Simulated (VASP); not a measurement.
VASP runs on MoS₂ (2H layered) share one base input (PBEsol GGA, plane waves, VASP's PBE PAW potentials (set 64)) and change the settings named in each case.

### KPOINTS
```
Automatic mesh
0
Gamma
7 7 2
0 0 0
```

POSCAR:
```
MoS2
1
    1.5800000000    -2.7366400000     0.0000000000
    1.5800000000     2.7366400000     0.0000000000
    0.0000000000     0.0000000000    12.3000000000
Mo S
2 4
Direct
  0.3333330000   0.6666670000   0.2500000000
  0.6666670000   0.3333330000   0.7500000000
  0.3333330000   0.6666670000   0.8790000000
  0.6666670000   0.3333330000   0.3790000000
  0.6666670000   0.3333330000   0.1210000000
  0.3333330000   0.6666670000   0.6210000000
```

**INCAR**
```
ALGO=Normal
EDIFF=1E-7
ENCUT=550
GGA=PS
ISIF=2
ISMEAR=0
LASPH=.True.
LCHARG=.False.
LMAXMIX=4
LREAL=.False.
LWAVE=.False.
NELM=100
PREC=Accurate
SIGMA=0.05
SYSTEM=MoS2
```

POTCAR, in this order: Mo_sv S (PBE.64 set). Program: vasp_std.

| change | electronic steps |
|---|---|
| base run | 17 |
| LOPTICS = .TRUE., NBANDS = 27, NEDOS = 601 | 16 |
| LOPTICS = .TRUE., NBANDS = 28, NEDOS = 601 | 17 |
| LOPTICS = .TRUE., NBANDS = 30, NEDOS = 601 | 17 |
| LOPTICS = .TRUE., NBANDS = 34, NEDOS = 601 | 16 |
| LOPTICS = .TRUE., NBANDS = 42, NEDOS = 601 | 17 |
| LOPTICS = .TRUE., NBANDS = 58, NEDOS = 601 | 16 |
| LOPTICS = .TRUE., NBANDS = 90, NEDOS = 601 | 15 |
| LOPTICS = .TRUE., NBANDS = 154, NEDOS = 601 | 15 |

The compound is MoS2 in the 2H layered structure. The cell was not relaxed at this level.
